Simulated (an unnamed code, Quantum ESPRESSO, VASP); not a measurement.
# CsPbBr3 (P1, 5 atoms in the cell) computed with different codes at matched settings

Self-consistent single point, at a second geometry (atoms moved at random). First geometry:

```xyz
5
Lattice="5.8700 0.0000 0.0000 0.0000 5.8700 0.0000 0.0000 0.0000 5.8700" Properties=species:S:1:pos:R:3 pbc="T T T"
Cs     0.0000     0.0000     0.0000
Pb     2.9350     2.9350     2.9350
Br     2.9350     0.0000     2.9350
Br     0.0000     2.9350     2.9350
Br     2.9350     2.9350     0.0000
```

Second geometry:
```
CsPbBr3
1.0
    5.87000     0.00000     0.00000
    0.00000     5.87000     0.00000
    0.00000     0.00000     5.87000
Cs Pb Br
1 1 3
Direct
  0.00578   0.99341   0.98862
  0.49903   0.49418   0.49957
  0.49369   0.99765   0.50175
  0.99642   0.50462   0.49832
  0.50508   0.51014   0.01174
```

Shared settings, as the unnamed code writes them: kpoints.mp_grid.grid = 3 3 3; scf.occupations.method = fermi_dirac; scf.occupations.width = 0.01 eV. Potentials and cutoffs stand in the table.

```csv
code,model,ΔF from the first geometry (meV/atom),pressure (GPa),largest force (eV/Å),gap on the mesh (eV),cutoff
VASP,"PBE, VASP's PBE PAW potentials (set 64)",2.5,1.07,0.245,3.911,300 eV
Quantum ESPRESSO,"PBE, PseudoDojo standard norm-conserving (PBE) pseudopotentials",2.4,1.15,0.245,3.913,65 Ry
unnamed code,"PBE, default PAW files",2.4,1.18,0.243,3.909,420 eV
```

Size of the force on each atom (eV/Å): Sizes of forces hide their directions.

```
code                Cs1    Pb2    Br3    Br4    Br5
----------------  -----  -----  -----  -----  -----
VASP              0.016  0.195  0.027  0.065  0.245
Quantum ESPRESSO  0.016  0.194  0.027  0.066  0.245
unnamed           0.016  0.193  0.027  0.065  0.243
```

Gaps are read on the mesh. The Γ-centred 3 × 3 × 3 mesh misses the zone corner R, where cubic CsPbBr3 has its band edges, so these gaps are far larger than the PBE gap of the crystal and only serve to compare the codes.

Spin-orbit coupling, which lowers the gap of lead halides strongly, is off in all three runs.

The spread over the programs that give each value: ΔF from the first geometry within 0.1 meV/atom; pressure within 0.11 GPa; largest force within 0.002 eV/Å; gap on the mesh within 0.004 eV.

The unnamed code's pressure is given at a fixed set of plane waves, as the other plane-wave codes print theirs.

VASP's run is marked for a possible Pulay error in its stress at this cutoff; no cutoff test was made.

The starting cell has typed, rounded lattice constants, without a prior relaxation at this level. For this run, on top of that: atoms moved at random.

Left out of this page: ABINIT, GPAW, CP2K, Elk, FLEUR and SIESTA (not drawn, or without a comparable value).

Keys are those of the unnamed code.
